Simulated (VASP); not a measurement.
# A VASP study of FeSi2 (Linzhiite) (PBEsol + U): structure first, properties next, part 4 of 8

What structure does FeSi2 (Linzhiite) take at this level, and what are its properties? The start is a cell from a database of measured crystal structures.

VASP 6.6.1, plane waves and PAW; the level of theory is named at each step.

Still holding for the runs below: The cell holds one magnetic atom, so no antiferromagnetic order fits into it. The k-mesh is coarse for a metal. A U on the itinerant d states of such a compound is hard to justify; it moves the bands at the Fermi level.

So far, moment of the cell, from the last line of the log (μB): step 3 (full relaxation (PBEsol + U)) -0.200; step 4 (second relaxation) 0.200. The relaxed cell has a = 2.658, c = 5.094 Å (conventional setting).

## (5) Density, ELF and potential (PBEsol + U)

Level of this step: PBEsol, DFT+U (Fe d 3 eV), spin-polarised from a ferromagnetic start (one magnetic atom a cell); plane waves and PAW (Fe, Si) (VASP).

The relaxed cell gets a fresh self-consistent run, on a basis set for its own volume, to fix the density and to check the remaining stress.

File INCAR:

```
SYSTEM = FeSi2
PREC = Accurate
ENCUT = 400
EDIFF = 1E-06
NELM = 100
ISMEAR = 0
SIGMA = 0.05
LREAL = .FALSE.
ALGO = Normal
GGA = PS
NBANDS = 15
ISPIN = 2
MAGMOM = 3 0 0
LDAU = .TRUE.
LDAUTYPE = 2
LDAUL = 2 -1
LDAUU = 3 0
LDAUJ = 0 0
LDAUPRINT = 1
LASPH = .TRUE.
LMAXMIX = 4
LORBIT = 11
LWAVE = .FALSE.
LCHARG = .TRUE.
ISIF = 2
LELF = .TRUE.
LVHAR = .TRUE.
```

File POSCAR:

```
FeSi2
1.0
    2.6583888386      0.0000000000      0.0000000000
    0.0000000000      2.6583888386      0.0000000000
    0.0000000000      0.0000000000      5.0936882666
Fe Si
1 2
Direct
    0.0000000000      0.0000000000      0.0000000000
    0.5000000000      0.5000000000      0.2706658671
    0.5000000000      0.5000000000      0.7293341329
```

File KPOINTS:

```
Automatic mesh
0
Gamma
8 8 5
0 0 0
```

Potentials, in the order of the species: Fe and Si (PBE family, release 64).

Command:

```
> mpirun -np 2 vasp_std
```

What it wrote:

```text
[banner, memory and clock lines left out]
running    2 mpi-ranks, on    1 nodes
 distrk:  each k-point on    2 cores,    1 groups
 distr:  one band on    1 cores,    2 groups

 POSCAR found type information on POSCAR FeSi
 POSCAR found :  2 types and       3 ions
 [... a notice as in an earlier step ...]

 LDA part: xc-table for (Slater+PW92), standard interpolation
|                                                                             |
|           W    W    AA    RRRRR   N    N  II  N    N   GGGG   !!!           |
|           W    W   A  A   R    R  NN   N  II  NN   N  G    G  !!!           |
|           W    W  A    A  R    R  N N  N  II  N N  N  G       !!!           |
|           W WW W  AAAAAA  RRRRR   N  N N  II  N  N N  G  GGG   !            |
|           WW  WW  A    A  R   R   N   NN  II  N   NN  G    G                |
|           W    W  A    A  R    R  N    N  II  N    N   GGGG   !!!           |
|                                                                             |
|     The number of bands has been changed from the values supplied in        |
|     The orbitals not found in the WAVECAR file will be initialized with     |
|     random numbers, which is usually adequate. For correlated               |
|     calculations, however, you should redo the groundstate calculation.     |
|     I found NBANDS = 15. Now, NBANDS = 16.                                  |
|                                                                             |

 POSCAR, INCAR and KPOINTS ok, starting setup
 FFT: planning ... GRIDC
 FFT: planning ... GRID_SOFT
 FFT: planning ... GRID
 WAVECAR not read
 entering main loop
       N       E                     dE             d eps       ncg     rms          rms(c)
DAV:   1     0.487415710446E+02    0.48742E+02   -0.58794E+03  2960   0.796E+02
DAV:   2    -0.170889204306E+02   -0.65830E+02   -0.58473E+02  3136   0.174E+02
DAV:   3    -0.195368585228E+02   -0.24479E+01   -0.24009E+01  3864   0.374E+01
DAV:   4    -0.195751427300E+02   -0.38284E-01   -0.38256E-01  3248   0.457E+00
DAV:   5    -0.195760611313E+02   -0.91840E-03   -0.91831E-03  3912   0.737E-01    0.193E+01
DAV:   6    -0.216529572115E+02   -0.20769E+01   -0.14663E+01  3480   0.798E+01    0.155E+01
DAV:   7    -0.186957581870E+02    0.29572E+01   -0.83663E+00  3776   0.696E+01    0.645E+00
DAV:   8    -0.187272950841E+02   -0.31537E-01   -0.42999E-01  3792   0.692E+00    0.339E+00
DAV:   9    -0.187947535526E+02   -0.67458E-01   -0.73918E-02  3992   0.395E+00    0.172E+00
DAV:  10    -0.188360180609E+02   -0.41265E-01   -0.45019E-02  4360   0.354E+00    0.735E-01
DAV:  11    -0.188427991376E+02   -0.67811E-02   -0.62905E-03  3976   0.101E+00    0.456E-01
DAV:  12    -0.188459268130E+02   -0.31277E-02   -0.32588E-03  3992   0.854E-01    0.171E-01
DAV:  13    -0.188463625272E+02   -0.43571E-03   -0.38641E-04  4192   0.227E-01    0.760E-02
DAV:  14    -0.188464052403E+02   -0.42713E-04   -0.70901E-05  4392   0.137E-01    0.458E-02
DAV:  15    -0.188464236841E+02   -0.18444E-04   -0.12109E-05  3896   0.543E-02    0.207E-02
DAV:  16    -0.188464276959E+02   -0.40118E-05   -0.41245E-06  3744   0.321E-02    0.621E-03
DAV:  17    -0.188464281600E+02   -0.46409E-06   -0.43641E-07  1672   0.101E-02
   1 F= -.18846428E+02 E0= -.18846196E+02  d E =-.464481E-03  mag=     0.1996
```

Wall time 39 s (2 MPI ranks of AMD EPYC 7R43, shared host); peak memory 0.21 GiB; 77 s of CPU time.

From OUTCAR (step 5):

```text
  LATTYP: Found a simple tetragonal cell.
 ALAT       =     2.6583888386
 C/A-ratio  =     1.9160809708

The static configuration has the point symmetry D_4h.

 Found     45 irreducible k-points:

   k-points           NKPTS =     45   k-points in BZ     NKDIM =     45   number of bands    NBANDS=     16

   NELECT =      16.0000    total number of electrons

atom =   1  type =  1  l = 2

 onsite density matrix

spin component  1

  0.8060  0.0000  0.0000  0.0000 -0.0000
  0.0000  0.7487 -0.0000  0.0000  0.0000
  0.0000 -0.0000  0.6984 -0.0000 -0.0000
  0.0000  0.0000 -0.0000  0.7487 -0.0000
 -0.0000  0.0000 -0.0000 -0.0000  0.5597

spin component  2

  0.8026  0.0000  0.0000  0.0000 -0.0000
  0.0000  0.7328 -0.0000  0.0000 -0.0000
  0.0000 -0.0000  0.6439 -0.0000  0.0000
  0.0000  0.0000 -0.0000  0.7328  0.0000
 -0.0000 -0.0000  0.0000  0.0000  0.4207

 occupancies and eigenvectors

  o =  0.4207  v =  0.0000  0.0000  0.0000  0.0000  0.0000  0.0000 -0.0000  0.0000 -0.0000  1.0000      0.0000  0.0000  0.0000  0.0000  0.0000  0.0000  0.0000  0.0000  0.0000  0.0000
  o =  0.5597  v =  0.0000 -0.0000  0.0000  0.0000 -1.0000  0.0000  0.0000  0.0000  0.0000  0.0000      0.0000  0.0000  0.0000  0.0000  0.0000  0.0000  0.0000  0.0000  0.0000  0.0000
  o =  0.6439  v =  0.0000  0.0000  0.0000  0.0000  0.0000  0.0000  0.0000  1.0000 -0.0000 -0.0000      0.0000  0.0000  0.0000  0.0000  0.0000  0.0000  0.0000  0.0000  0.0000  0.0000
  o =  0.6984  v =  0.0000 -0.0000  1.0000  0.0000 -0.0000  0.0000  0.0000  0.0000  0.0000  0.0000      0.0000  0.0000  0.0000  0.0000  0.0000  0.0000  0.0000  0.0000  0.0000  0.0000
  o =  0.7328  v =  0.0000  0.0000  0.0000  0.0000  0.0000  0.0000  0.5071 -0.0000 -0.8619  0.0000      0.0000  0.0000  0.0000  0.0000  0.0000  0.0000  0.0000  0.0000  0.0000  0.0000
  o =  0.7328  v =  0.0000  0.0000  0.0000  0.0000  0.0000  0.0000  0.8619 -0.0000  0.5071  0.0000      0.0000  0.0000  0.0000  0.0000  0.0000  0.0000  0.0000  0.0000  0.0000  0.0000
  o =  0.7487  v =  0.0000 -0.1637 -0.0000  0.9865  0.0000  0.0000  0.0000  0.0000  0.0000  0.0000      0.0000  0.0000  0.0000  0.0000  0.0000  0.0000  0.0000  0.0000  0.0000  0.0000
  o =  0.7487  v =  0.0000 -0.9865  0.0000 -0.1637  0.0000  0.0000  0.0000  0.0000  0.0000  0.0000      0.0000  0.0000  0.0000  0.0000  0.0000  0.0000  0.0000  0.0000  0.0000  0.0000
  o =  0.8026  v =  0.0000  0.0000  0.0000  0.0000  0.0000  1.0000  0.0000  0.0000  0.0000  0.0000      0.0000  0.0000  0.0000  0.0000  0.0000  0.0000  0.0000  0.0000  0.0000  0.0000
  o =  0.8060  v =  1.0000  0.0000  0.0000  0.0000  0.0000  0.0000  0.0000  0.0000  0.0000  0.0000      0.0000  0.0000  0.0000  0.0000  0.0000  0.0000  0.0000  0.0000  0.0000  0.0000

 E-fermi :  10.1749

 spin component 1
 k-point     1 :       0.0000    0.0000    0.0000
  band No.  band energies     occupation
    ...
      4       6.4243      1.00000
      5       8.2553      1.00000
      6       8.2622      1.00000
      7       8.2622      1.00000
      8       8.9149      1.00000
      9      14.9874      0.00000
     10      14.9874      0.00000
     11      16.7715      0.00000
     12      17.3979      0.00000
     13      18.2376      0.00000
    ...

 k-point     2 :       0.1250    0.0000    0.0000
  band No.  band energies     occupation
    ...
      4       6.4082      1.00000
      5       8.0098      1.00000
      6       8.2359      1.00000
      7       8.3194      1.00000
      8       8.6556      1.00000
      9      12.5463      0.00000
     10      15.4050      0.00000
     11      16.4311      0.00000
     12      17.1647      0.00000
     13      17.9062      0.00000
    ...

 k-point     3 :       0.2500    0.0000    0.0000
  band No.  band energies     occupation
    ...
      4       5.8132      1.00000
      5       7.4004      1.00000
      6       7.9483      1.00000
      7       8.1120      1.00000
      8       8.4609      1.00000
      9      10.4421      0.00000
     10      13.9665      0.00000
     11      15.8036      0.00000
     12      16.4836      0.00000
     13      18.1605      0.00000
    ...

 k-point     4 :       0.3750    0.0000    0.0000
  band No.  band energies     occupation
    ...
      5       6.7104      1.00000
      6       7.4492      1.00000
      7       7.6466      1.00000
      8       8.6071      1.00000
      9      10.0843      0.99481
     10      12.1578      0.00000
     11      13.4029      0.00000
     12      17.9422      0.00000
     13      18.2050      0.00000
     14      19.6301      0.00000
    ...

  Total        0.0011370      0.0011370     -0.0024741      0.0000000      0.0000000     -0.0000000
  in kB        0.0506078      0.0506078     -0.1101165      0.0000000      0.0000000     -0.0000000
  external PRESSURE =      -0.0029669 kB  Pullay stress =       0.0000000 kB

  energy-cutoff  :      400.00
  volume of cell :       36.00
      direct lattice vectors                 reciprocal lattice vectors
     2.658388839  0.000000000  0.000000000     0.376167694  0.000000000  0.000000000
     0.000000000  2.658388839  0.000000000     0.000000000  0.376167694  0.000000000
     0.000000000  0.000000000  5.093688267     0.000000000  0.000000000  0.196321398

 POSITION                                       TOTAL-FORCE (eV/Angst)
 -----------------------------------------------------------------------------------
      0.00000      0.00000      0.00000         0.000000      0.000000      0.000000
      1.32919      1.32919      1.37869        -0.000000     -0.000000      0.002313
      1.32919      1.32919      3.71500         0.000000     -0.000000     -0.002313
 -----------------------------------------------------------------------------------
    total drift:                                0.000000      0.000000      0.000000

  FREE ENERGIE OF THE ION-ELECTRON SYSTEM (eV)
  ---------------------------------------------------
  free  energy   TOTEN  =       -18.8464281600 eV

  energy  without entropy=      -18.8459636794  energy(sigma->0) =      -18.84619592

 magnetization (x)
# of ion       s       p       d       tot
------------------------------------------
    1       -0.002  -0.005   0.229   0.222
    2       -0.002  -0.006   0.000  -0.008
    3       -0.002  -0.006   0.000  -0.008
--------------------------------------------------
tot         -0.006  -0.017   0.229   0.206

[... 6 parts as in an earlier step ...]

[... 9 further parts left out ...]
```

With spin, VASP writes an ELF for each channel.

This step gave:

| Property | Result |
| --- | --- |
| SCF cycles | 17 |
| bands | 16 |
| pressure | -2.97e-4 GPa |

Valence electrons inside each PAW sphere by angular momentum. Sphere charges, by row:

| atom | s (e) | p (e) | d (e) | tot (e) |
| --- | --- | --- | --- | --- |
| Fe1 | 0.475 | 0.728 | 6.847 | 8.05 |
| Si2 | 0.732 | 0.902 | 0 | 1.634 |
| Si3 | 0.732 | 0.902 | 0 | 1.634 |

Spin density in the ac plane at fractional y = 0.500, with atoms of Si within 0.2 Å of it.

Values in units of 1e-3 e/Å³, 24 rows by 14 columns, each cell a mean:
```
-1.1 -1.5 -2.4 -3.2 -3.5 -3.2 -2.9 -2.7 -2.9 -3.2 -3.5 -3.2 -2.4 -1.5
-2.1 -2.5 -3.2 -3.9 -4.1 -3.8 -3.3 -3.1 -3.3 -3.8 -4.1 -3.9 -3.2 -2.5
-3.4 -3.6 -4.2 -4.7 -4.8 -4.3 -3.5 -3.1 -3.5 -4.3 -4.8 -4.7 -4.2 -3.6
-4.2 -4.4 -4.9 -5.3 -5.1 -4.2 -2.9 -2.2 -2.9 -4.2 -5.1 -5.3 -4.9 -4.4
-4.2 -4.3 -4.7 -5.0 -4.7 -3.3 -1.4 -0.5 -1.4 -3.3 -4.7 -5.0 -4.7 -4.3
-3.1 -3.2 -3.5 -3.6 -3.2 -1.8 -0.1  0.7 -0.1 -1.8 -3.2 -3.6 -3.5 -3.2
-1.4 -1.4 -1.5 -1.5 -1.0 -0.2  0.5  0.6  0.5 -0.2 -1.0 -1.5 -1.5 -1.4
 0.5  0.5  0.5  0.5  0.6  0.5 -0.1 -0.5 -0.1  0.5  0.6  0.5  0.5  0.5
 1.9  1.9  1.9  1.7  1.3  0.3 -1.1 -1.8 -1.1  0.3  1.3  1.7  1.9  1.9
 2.8  2.8  2.6  2.1  1.2 -0.3 -1.9 -2.6 -1.9 -0.3  1.2  2.1  2.6  2.8
 3.2  3.2  2.9  2.2  1.0 -0.6 -2.2 -2.8 -2.2 -0.6  1.0  2.2  2.9  3.2
 3.4  3.3  2.9  2.2  0.9 -0.7 -2.2 -2.8 -2.2 -0.7  0.9  2.2  2.9  3.3
 3.3  3.2  2.9  2.2  1.0 -0.6 -2.2 -2.8 -2.2 -0.6  1.0  2.2  2.9  3.2
 2.9  2.8  2.7  2.2  1.2 -0.3 -1.9 -2.6 -1.9 -0.3  1.2  2.2  2.7  2.8
 2.0  2.0  2.0  1.8  1.3  0.2 -1.2 -1.9 -1.2  0.2  1.3  1.8  2.0  2.0
 0.6  0.6  0.6  0.6  0.7  0.6 -0.1 -0.6 -0.1  0.6  0.7  0.6  0.6  0.6
-1.3 -1.3 -1.4 -1.3 -0.9 -0.1  0.5  0.6  0.5 -0.1 -0.9 -1.3 -1.4 -1.3
-3.0 -3.1 -3.4 -3.5 -3.0 -1.6  0.0  0.7  0.0 -1.6 -3.0 -3.5 -3.4 -3.1
-4.1 -4.3 -4.6 -4.9 -4.6 -3.2 -1.3 -0.4 -1.3 -3.2 -4.6 -4.9 -4.6 -4.3
-4.2 -4.4 -4.9 -5.3 -5.1 -4.2 -2.8 -2.1 -2.8 -4.2 -5.1 -5.3 -4.9 -4.4
-3.4 -3.7 -4.3 -4.8 -4.8 -4.3 -3.5 -3.1 -3.5 -4.3 -4.8 -4.8 -4.3 -3.7
-2.2 -2.6 -3.3 -4.0 -4.1 -3.8 -3.3 -3.1 -3.3 -3.8 -4.1 -4.0 -3.3 -2.6
-1.2 -1.6 -2.5 -3.3 -3.5 -3.3 -2.9 -2.7 -2.9 -3.3 -3.5 -3.3 -2.5 -1.6
-0.7 -1.1 -2.1 -2.9 -3.2 -3.0 -2.7 -2.6 -2.7 -3.0 -3.2 -2.9 -2.1 -1.1
```
Columns run along a (2.7 Å), rows up along c (5.1 Å). Atoms in or near the plane, at fractional coordinates: Si at (0.50, 0.27), Si at (0.50, 0.73).

Electrostatic potential energy in the ac plane at fractional y = 0.500, with atoms of Si within 0.2 Å of it. With pseudopotentials it is smooth inside the atoms' cores, unlike the true potential.

Values in eV, 24 rows by 14 columns, each cell a mean:
```
  -1   -1   -1   -1   -2   -3   -4   -4   -4   -3   -2   -1   -1   -1
  -1   -1   -1   -3   -5   -7   -8   -9   -8   -7   -5   -3   -1   -1
  -1   -1   -3   -6  -10  -17  -25  -28  -25  -17  -10   -6   -3   -1
  -1   -2   -5   -9  -22  -41  -55  -61  -55  -41  -22   -9   -5   -2
  -1   -3   -7  -16  -40  -66  -85  -89  -85  -66  -40  -16   -7   -3
  -2   -4   -8  -23  -52  -81  -99 -100  -99  -81  -52  -23   -8   -4
  -2   -5   -8  -23  -53  -82 -100 -100 -100  -82  -53  -23   -8   -5
  -2   -4   -7  -17  -42  -68  -86  -90  -86  -68  -42  -17   -7   -4
  -1   -2   -5  -10  -23  -42  -57  -63  -57  -42  -23  -10   -5   -2
   0   -1   -3   -6  -10  -18  -26  -29  -26  -18  -10   -6   -3   -1
   0    0   -1   -2   -5   -7   -9   -9   -9   -7   -5   -2   -1    0
   0    0    0   -1   -2   -4   -6   -6   -6   -4   -2   -1    0    0
   0    0    0   -2   -5   -6   -8   -8   -8   -6   -5   -2    0    0
   0    0   -2   -5   -9  -16  -23  -26  -23  -16   -9   -5   -2    0
  -1   -2   -5   -9  -22  -40  -55  -60  -55  -40  -22   -9   -5   -2
  -2   -4   -7  -17  -40  -66  -85  -89  -85  -66  -40  -17   -7   -4
  -2   -5   -8  -23  -53  -82 -100 -100 -100  -82  -53  -23   -8   -5
  -2   -4   -8  -23  -53  -82  -99 -100  -99  -82  -53  -23   -8   -4
  -2   -3   -7  -17  -41  -68  -86  -91  -86  -68  -41  -17   -7   -3
  -1   -2   -5  -10  -23  -43  -58  -63  -58  -43  -23  -10   -5   -2
  -1   -1   -3   -6  -10  -18  -27  -30  -27  -18  -10   -6   -3   -1
  -1   -1   -2   -3   -5   -7   -9  -10   -9   -7   -5   -3   -2   -1
  -1   -1   -1   -1   -2   -3   -4   -4   -4   -3   -2   -1   -1   -1
  -1   -1   -1   -1   -1   -1   -2   -2   -2   -1   -1   -1   -1   -1
```
Columns run along a (2.7 Å; values clipped at the 3rd and 97th percentile), rows up along c (5.1 Å). Atoms in or near the plane, at fractional coordinates: Si at (0.50, 0.27), Si at (0.50, 0.73).

Valence density in the ac plane at fractional y = 0.500, with atoms of Si within 0.2 Å of it. It is the smooth field of the valence electrons, not physical close to the nuclei.

Ten even steps from '0' (-0.18 e/Å³) to '9' (0.61 e/Å³):
```
66666666666666
66666666666666
66777777777776
67778766678777
67787654567877
67777521257777
66776410146776
56666421246666
55666654566665
44567788877654
44567899987654
44457899987544
44457899987544
44457899987544
44567899987654
44567788877654
55666654566665
56666421246666
66776410146776
67777521257777
67787654567877
67778766678777
66777777777776
66666666666666
66666666666666
66666666666666
```
Columns run along a (2.7 Å), rows up along c (5.1 Å). Atoms in or near the plane, at fractional coordinates: Si at (0.50, 0.27), Si at (0.50, 0.73).

In this run the pressure is 0.00 GPa, small enough to go on.

[end of part 4 of 8]

[Lines on the potential files, build, host, timing and source positions are cut from VASP's logs without a mark.]

[Logs are printed without paths, hosts, clocks, repeated set-up lines and the standing remarks that a program may print on its own settings, such as how far it seeks lower states.]

[Hosts, paths, dates, database ids (printed as entryN), source tags and the programs' standing remarks are cut or masked in the printed files.]

[A measured line is paired with the nearest computed mode of its activity, which favours agreement.]

[In band tables of VASP the shares of atoms and orbitals are scaled to a sum of 1 inside the atoms' spheres.]
